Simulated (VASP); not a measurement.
# HF on Si(100), buckled dimers, part 3 of 11

Does HF stick to Si(100), buckled dimers, and does it stay whole? The molecule starts over a lower dimer atom site, upright.

VASP 6.6.1, plane waves and PAW; the level of theory is named at each step.

So far. Step 2 (Relaxing the slab): The run ended after 21 ionic steps, 1.101 eV below its first step, once the forces on the free atoms met EDIFFG = -0.03.

## Step 3: Vacuum level and density of states (continued)

Level of this step: PBE with D3(BJ); plane waves and PAW (Si, H) (VASP).

The planar average of the electrostatic potential oscillates, so the rows of the table below give means over windows of 1.32 Å about each position, cut where the curve ends. Its maxima inside the range that stand out by 2 % of the span (Å: eV): 9.2: -3.16, 10.5: -3.35, 11.9: -3.57, 13.3: -3.32. Its minima: 8.5: -7.17, 9.8: -7.74, 11.3: -7.65, 12.6: -7.40, 14.1: -9.16.

Zero at the Fermi level. Planar average of the electrostatic potential against height; means over each step:

```
height (Å)  planar average of the electrostatic potential (eV)
      0.66                                                4.94
      1.98                                                4.94
      3.30                                                4.94
      4.62                                                4.93
      5.94                                                4.86
      7.26                                                2.23
      8.58                                               -4.93
      9.90                                               -5.70
     11.22                                               -5.72
     12.54                                               -5.57
     13.86                                               -6.98
     15.18                                               -4.06
     16.50                                                3.47
     17.82                                                4.96
     19.14                                                5.01
     20.46                                                5.01
     21.78                                                5.01
     23.10                                                5.00
     24.42                                                4.94
```

Density of states in the PAW spheres, an atom over height of the layer and energy from the Fermi level.

Ten even steps from '_' (0.000 states/eV) to '@' (0.434 states/eV), each cell a mean:
```
________________..__
__________..__..::++
__....--..==..::==@@
__..--::......::----
..::--++++==++==++++
::++++++++++******++
::%%##==++******==++
--######%%++**++--==
..++**++**==++====::
..==**++++========--
..--==++==++====----
::++----::------::::
::==..____..........
..::....::::::--==--
..::__::..::..::::::
....::::--..::----::
__..==--==::--::----
__--++==--++--==--::
..--==--------......
__::::....::==..::--
__..::..::..........
__==....--==::::==--
```
Columns: height of the layer (Å) from 7.5 to 15.4 (not evenly spaced); rows upwards: energy from the Fermi level (eV) from -7.9 to 0.5.

Force (size) by element, in eV/Å:

```
element  atoms   mean  spread (r.m.s.)  least  largest
     Si     24  0.146            0.195  0.002    0.560
      H      8  0.330            0.019  0.311    0.350
```

The atoms with the largest values:

```
atom       x, y, z (Å)           force (eV/Å)
 Si8  5.78, 3.85, 9.87   0.000, 0.469, -0.305
 Si5  1.93, 0.00, 9.87  0.000, -0.469, -0.305
 Si7  1.93, 3.85, 9.87   0.000, 0.300, -0.283
 Si6  5.78, 0.00, 9.87  0.000, -0.300, -0.283
 H25  0.00, 1.10, 7.50    0.005, 0.112, 0.331
 H27  3.85, 1.10, 7.50   -0.005, 0.112, 0.331
 H32  3.85, 2.75, 7.50   0.005, -0.112, 0.331
 H30  0.00, 2.75, 7.50  -0.005, -0.112, 0.331
```

Electrostatic potential energy in the cb plane at fractional x = 0.000, with atoms of Si and H within 0.2 Å of it. With pseudopotentials it is smooth inside the atoms' cores, unlike the true potential.

Ten even steps from '0' (-75 eV) to '9' (3 eV), each cell a mean:
```
99999999999999999999972005899999999973015899
99999999999999999999886457999999999987668999
99999999999999999999778889999999988788889999
99999999999999999999789999999999973258999999
99999999999999999999999999999999840017999999
99999999999999999999999999999999840017999999
99999999999999999999779999999999973258999999
99999999999999999999768889999999988888889999
99999999999999999999886457999999999987568999
99999999999999999999971005899999999973015899
99999999999999999999971004899999999971004899
99999999999999999999984126899999999973015899
99999999999999999999778778999999998887568999
99999999999999999999679999999999875688889999
99999999999999999999889999999999720168999999
99999999999999999999999999999998600048999999
99999999999999999999889999999999720168999999
99999999999999999999778999999999875688889999
99999999999999999999777778999999998887568999
99999999999999999999984126899999999973015899
99999999999999999999971004899999999961004899
```
Columns run along c (16.0 Å, from fractional 0.00 to 0.63 of the cell; values clipped at the 3rd and 97th percentile), rows up along b (7.7 Å). Atoms in or near the plane, at fractional coordinates: Si at (0.33, 0.00), Si at (0.33, 0.50), Si at (0.49, 0.25), Si at (0.50, 0.75), Si at (0.55, 0.01), Si at (0.55, 0.49), H at (0.29, 0.14), H at (0.29, 0.86), H at (0.29, 0.64), H at (0.29, 0.36).

ELF in the cb plane at fractional x = 0.000, with atoms of Si and H within 0.2 Å of it. It is the smooth field of the valence electrons, not physical close to the nuclei.

Ten even steps from '0' (0.00) to '9' (1.00), each cell a mean:
```
00000000000000000024776314642000002577534653
00000000000000001379999744531000124789876542
00000000000000001799999853210001235799986421
00000000000000000368999731100002453478874200
00000000000000000013443200000013552136652000
00000000000000000013454200000013552136752000
00000000000000000368999731100002453478874200
00000000000000001799999853310001235799986421
00000000000000000379999744531000124789876542
00000000000002000024676314642000002577534653
00000000000000000012453114652000002564114663
00000000000001000147899624541000124787424653
00000000000000001589999854320001246898744432
00000000000000001589999852100013445898743210
00000000000000000136787420000024542477521000
00000000000000000001232100000025531146410000
00000000000000000136787420000024542477521000
00000000000000000689999852100012445898743210
00000000000000001589999854420001246898744432
00000000000002000147899524541000024787424653
00000000000000000012453114652000002564114663
```
Columns run along c (16.0 Å, from fractional 0.00 to 0.63 of the cell), rows up along b (7.7 Å). Atoms in or near the plane, at fractional coordinates: Si at (0.33, 0.00), Si at (0.33, 0.50), Si at (0.49, 0.25), Si at (0.50, 0.75), Si at (0.55, 0.01), Si at (0.55, 0.49), H at (0.29, 0.14), H at (0.29, 0.86), H at (0.29, 0.64), H at (0.29, 0.36).

Valence density in the cb plane at fractional x = 0.000, with atoms of Si and H within 0.2 Å of it. It is the smooth field of the valence electrons, not physical close to the nuclei.

Ten steps, logarithmic in the rise over the least value, from '0' (-0.1 e/Å³) to '9' (1.4 e/Å³), each cell a mean:
```
44444444444444444456787567765444455677667655
44444444444444444456898776655444556778776654
44444444444444444457998766554455567788766544
44444444444444444456887655544455677777765444
44444444444444444455666554444556775467655444
44444444444444444455666554444556775467655444
44444444444444444456887655544455677777765444
44444444444444444457998766554455567788766544
44444444444444444456898776655444556778776654
44444444444444444456787567765444455677667655
44444444444444444455777257765444455676357765
44444444444444444456788767655444556777667665
44444444444444444457998776655555567788777655
44444444444444444457998765554556677787766554
44444444444444444456776555444556766777655544
44444444444444444445666554444556760577655544
44444444444444444456776655444556766777655554
44444444444444444457998765554556677787766554
44444444444444444457998766655555567788777655
44444444444444444456788767655444556777667665
44444444444444444445676157765444455676257765
```
Columns run along c (16.0 Å, from fractional 0.00 to 0.63 of the cell), rows up along b (7.7 Å). Atoms in or near the plane, at fractional coordinates: Si at (0.33, 0.00), Si at (0.33, 0.50), Si at (0.49, 0.25), Si at (0.50, 0.75), Si at (0.55, 0.01), Si at (0.55, 0.49), H at (0.29, 0.14), H at (0.29, 0.86), H at (0.29, 0.64), H at (0.29, 0.36).

The map of layer states is cut here 0.5 eV above the Fermi level, so it leaves out the states above that.

The vacuum level lies 5.13 eV above the highest filled level at the upper face; the two faces differ by 0.08 eV, the step that the slab's dipole of 0.026 e·Å makes.

VASP counts the dipole in electrons times Å, so a positive number points the physical dipole along −c.

The program found no field-free point at its default tolerance, but its printed level agrees with the flat part of the planar average.

## Step 4: The free molecule

This step: PBE with D3(BJ); plane waves and PAW (H, F) (VASP 6.6.1).

System of this step: HF. The cell holds 2 atoms: 1 H and 1 F. Cell: a = 11.000 Å, b = 11.500 Å, c = 13.000 Å, α = 90.0°, β = 90.0°, γ = 90.0°. Vacuum lies along a, b and c.

The adsorption energy needs the molecule on its own, relaxed in a large box with the same cutoff and functional.

Input file INCAR:

```
SYSTEM = HF
PREC = Normal
ENCUT = 400
EDIFF = 1E-05
NELM = 120
ISMEAR = 0
SIGMA = 0.01
LREAL = Auto
ALGO = Fast
GGA = PE
IVDW = 12
NBANDS = 10
LORBIT = 11
LWAVE = .FALSE.
LCHARG = .FALSE.
NCORE = 8
IBRION = 2
NSW = 40
ISIF = 2
EDIFFG = -0.03
POTIM = 0.4
MAXMIX = 40
ISYM = 0
```

Input file POSCAR:

```
HF
1.0
   11.0000000000      0.0000000000      0.0000000000
    0.0000000000     11.5000000000      0.0000000000
    0.0000000000      0.0000000000     13.0000000000
H F
1 1
Direct
    0.5000000000      0.5000000000      0.5359188900
    0.5000000000      0.5000000000      0.4640811100
```

Input file KPOINTS:

```
Automatic mesh
0
Gamma
1 1 1
0 0 0
```

PAW data sets: H and F (PBE family, release 64).

On the command line:

```bash
> mpirun -np 8 vasp_gam
```

The program printed:

```text
[banner, memory and clock lines left out]
running    8 mpi-ranks, on    1 nodes
 distrk:  each k-point on    8 cores,    1 groups
 distr:  one band on    8 cores,    1 groups

 POSCAR found type information on POSCAR H F
 POSCAR found :  2 types and       2 ions
 [... a notice as in an earlier step ...]

|                                                                             |
|               ----> ADVICE to this user running VASP <----                  |
|                                                                             |
|     You have a (more or less) 'small supercell' and for smaller cells       |
|     it is recommended to use the reciprocal-space projection scheme!        |
|     The real-space optimization is not efficient for small cells and it     |
|     is also less accurate ...                                               |
|     Therefore, set LREAL=.FALSE. in the INCAR file.                         |
|                                                                             |

 LDA part: xc-table for (Slater+PW92), standard interpolation
 POSCAR, INCAR and KPOINTS ok, starting setup
 FFT: planning ... GRIDC
 FFT: planning ... GRID_SOFT
 FFT: planning ... GRID
 WAVECAR not read
 entering main loop
       N       E                     dE             d eps       ncg     rms          rms(c)
DAV:   1     0.858015022356E+02    0.85802E+02   -0.14312E+03    28   0.291E+02
DAV:   2     0.169591296045E+02   -0.68842E+02   -0.68801E+02    38   0.756E+01
DAV:   3    -0.776619764187E+01   -0.24725E+02   -0.24695E+02    24   0.751E+01
DAV:   4    -0.868391924812E+01   -0.91772E+00   -0.91767E+00    22   0.171E+01
DAV:   5    -0.868951647818E+01   -0.55972E-02   -0.55972E-02    30   0.123E+00    0.519E+00
RMM:   6    -0.794045507202E+01    0.74906E+00   -0.23627E+00    20   0.103E+01    0.224E+00
RMM:   7    -0.789231362328E+01    0.48141E-01   -0.34283E-01    20   0.309E+00    0.145E+00
RMM:   8    -0.787083333746E+01    0.21480E-01   -0.53257E-02    20   0.180E+00    0.157E-01
RMM:   9    -0.787287936070E+01   -0.20460E-02   -0.14551E-02    20   0.611E-01    0.114E-01
RMM:  10    -0.788159527494E+01   -0.87159E-02   -0.79264E-03    20   0.438E-01    0.633E-02
RMM:  11    -0.788362669684E+01   -0.20314E-02   -0.18866E-03    20   0.212E-01    0.322E-02
RMM:  12    -0.788711849686E+01   -0.34918E-02   -0.15929E-03    20   0.208E-01    0.337E-02
RMM:  13    -0.788828405214E+01   -0.11656E-02   -0.74505E-04    20   0.144E-01    0.223E-02
RMM:  14    -0.788900785947E+01   -0.72381E-03   -0.20625E-04    19   0.592E-02    0.156E-02
RMM:  15    -0.788941808352E+01   -0.41022E-03   -0.15208E-04    20   0.807E-02    0.117E-02
RMM:  16    -0.788954206186E+01   -0.12398E-03   -0.17354E-05    18   0.253E-02    0.432E-03
RMM:  17    -0.788961289743E+01   -0.70836E-04   -0.23810E-05    19   0.314E-02    0.834E-03
RMM:  18    -0.788963429910E+01   -0.21402E-04   -0.84828E-06    16   0.212E-02    0.852E-04
RMM:  19    -0.788964334586E+01   -0.90468E-05   -0.63905E-07    16   0.602E-03
   1 F= -.78927441E+01 E0= -.78927441E+01  d E =-.789274E+01
 curvature:   0.00 expect dE= 0.000E+00 dE for cont linesearch  0.000E+00
 trial: gam= 0.00000 g(F)=  0.478E-02 g(S)=  0.000E+00 ort = 0.000E+00 (trialstep = 0.100E+01)
 search vector abs. value=  0.478E-02
 bond charge predicted
       N       E                     dE             d eps       ncg     rms          rms(c)
DAV:   1    -0.788402844300E+01    0.56059E-02   -0.83644E-01    20   0.828E+00    0.260E-01
RMM:   2    -0.788432356806E+01   -0.29513E-03   -0.32888E-02    20   0.145E+00    0.230E-01
RMM:   3    -0.788352212010E+01    0.80145E-03   -0.72091E-03    20   0.641E-01    0.506E-02
RMM:   4    -0.788413997759E+01   -0.61786E-03   -0.37280E-04    20   0.146E-01    0.179E-02
RMM:   5    -0.788417830058E+01   -0.38323E-04   -0.50595E-05    20   0.465E-02    0.560E-03
RMM:   6    -0.788425689881E+01   -0.78598E-04   -0.37650E-05    19   0.373E-02    0.135E-02
RMM:   7    -0.788426331837E+01   -0.64196E-05   -0.10589E-05    16   0.229E-02
   2 F= -.78873643E+01 E0= -.78873643E+01  d E =0.537979E-02
 trial-energy change:    0.005380  1 .order    0.005147   -0.004780    0.015074
 step:   0.2284(harm=  0.2408)  dis= 0.00219  next Energy=    -7.893287 (dE=-0.543E-03)
 bond charge predicted
       N       E                     dE             d eps       ncg     rms          rms(c)
DAV:   1    -0.789001877638E+01   -0.57619E-02   -0.49730E-01    20   0.640E+00    0.196E-01
RMM:   2    -0.789001925471E+01   -0.47833E-06   -0.79685E-03    20   0.775E-01    0.346E-02
RMM:   3    -0.789017729577E+01   -0.15804E-03   -0.91038E-04    20   0.234E-01    0.529E-03
RMM:   4    -0.789019519519E+01   -0.17899E-04   -0.12141E-04    20   0.757E-02    0.831E-03
RMM:   5    -0.789019582041E+01   -0.62522E-06   -0.18817E-05    17   0.267E-02
   3 F= -.78932966E+01 E0= -.78932966E+01  d E =-.552516E-03
 curvature:  -0.12 expect dE=-0.240E-07 dE for cont linesearch -0.240E-07
 trial: gam=-0.00642 g(F)=  0.199E-06 g(S)=  0.000E+00 ort = 0.309E-04 (trialstep = 0.846E+00)
 search vector abs. value=  0.108E-09
 reached required accuracy - stopping structural energy minimisation
```

Elapsed: 5.8 s, on 8 MPI ranks of AMD EPYC 7R43, shared host; peak memory 1.1 GiB; 41 s of CPU time.

OUTCAR, selected parts (step 4):

```text
 Found      1 irreducible k-points:

   k-points           NKPTS =      1   k-points in BZ     NKDIM =      1   number of bands    NBANDS=     10

   dimension x,y,z NGX =    54 NGY =   56 NGZ =   64
   dimension x,y,z NGXF=   108 NGYF=  112 NGZF=  128

   ENCUT  =  400.0 eV  29.40 Ry    5.42 a.u.  17.94 18.75 21.20*2*pi/ulx,y,z

   NELECT =       8.0000    total number of electrons

 Edisp (eV)   -0.00310

 E-fermi :  -9.4767

 k-point     1 :       0.0000    0.0000    0.0000
  band No.  band energies     occupation
      1     -29.9865      2.00000
      2     -13.3163      2.00000
      3      -9.5534      2.00000
      4      -9.5523      2.00000
      5      -1.0539      0.00000
      6       0.1813      0.00000
      7       0.7130      0.00000
      8       0.8947      0.00000
      9       0.9083      0.00000
    ...

 Edisp (eV)   -0.00310

  Total      -1.32897    -1.29470    -1.11763    -0.00000     0.00000     0.00000
  in kB      -1.29477    -1.26138    -1.08887    -0.00000     0.00000     0.00000
  external pressure =       -1.22 kB  Pullay stress =        0.00 kB

  energy-cutoff  :      400.00
  volume of cell :     1644.50
      direct lattice vectors                 reciprocal lattice vectors
    11.000000000  0.000000000  0.000000000     0.090909091  0.000000000  0.000000000
     0.000000000 11.500000000  0.000000000     0.000000000  0.086956522  0.000000000
     0.000000000  0.000000000 13.000000000     0.000000000  0.000000000  0.076923077

 POSITION                                       TOTAL-FORCE (eV/Angst)
 -----------------------------------------------------------------------------------
      5.50000      5.75000      6.96914        -0.000000      0.000000      0.001607
      5.50000      5.75000      6.03086         0.000000     -0.000000     -0.001607
 -----------------------------------------------------------------------------------
    total drift:                                0.000001     -0.000001     -0.003129

  FREE ENERGIE OF THE ION-ELECTRON SYSTEM (eV)
  ---------------------------------------------------
  free  energy   TOTEN  =        -7.8932966132 eV

  energy  without entropy=       -7.8932966132  energy(sigma->0) =       -7.89329661

 total charge
# of ion       s       p       d       tot
------------------------------------------
    1        0.588   0.146   0.000   0.734
    2        1.780   4.409   0.000   6.189
--------------------------------------------------
tot          2.368   4.555   0.000   6.923

[... 1 part as in an earlier step ...]

[... 3 further parts left out ...]
```

Relaxation path:

```
step  energy less that of the first step (eV)  largest force (eV/Å)
   1                                   0.0000                0.2488
   2                                   0.0054                0.7848
   3                                  -0.0006                0.0016
```

Numbers from this step:

* electronic cycles: 31
* electrons: 8
* free energy (TOTEN): -7.893 eV
* gap between the highest filled and lowest empty level: 8.498 eV

The run ended after 3 ionic steps, 0.001 eV below its first step, once the forces on the free atoms met EDIFFG = -0.03.

Energy at zero smearing: -7.89330 eV.

[end of part 3 of 11]

[Lines on the potential files, build, host, timing and source positions are cut from VASP's logs without a mark.]

[Logs are printed without paths, hosts, clocks, repeated set-up lines and the standing remarks that a program may print on its own settings, such as how far it seeks lower states.]

[Hosts, paths, dates, database ids (printed as entryN), source tags and the programs' standing remarks are cut or masked in the printed files.]

[Runs that stopped without an error message from VASP are left out.]

[In band tables of VASP the shares of atoms and orbitals are scaled to a sum of 1 inside the atoms' spheres.]
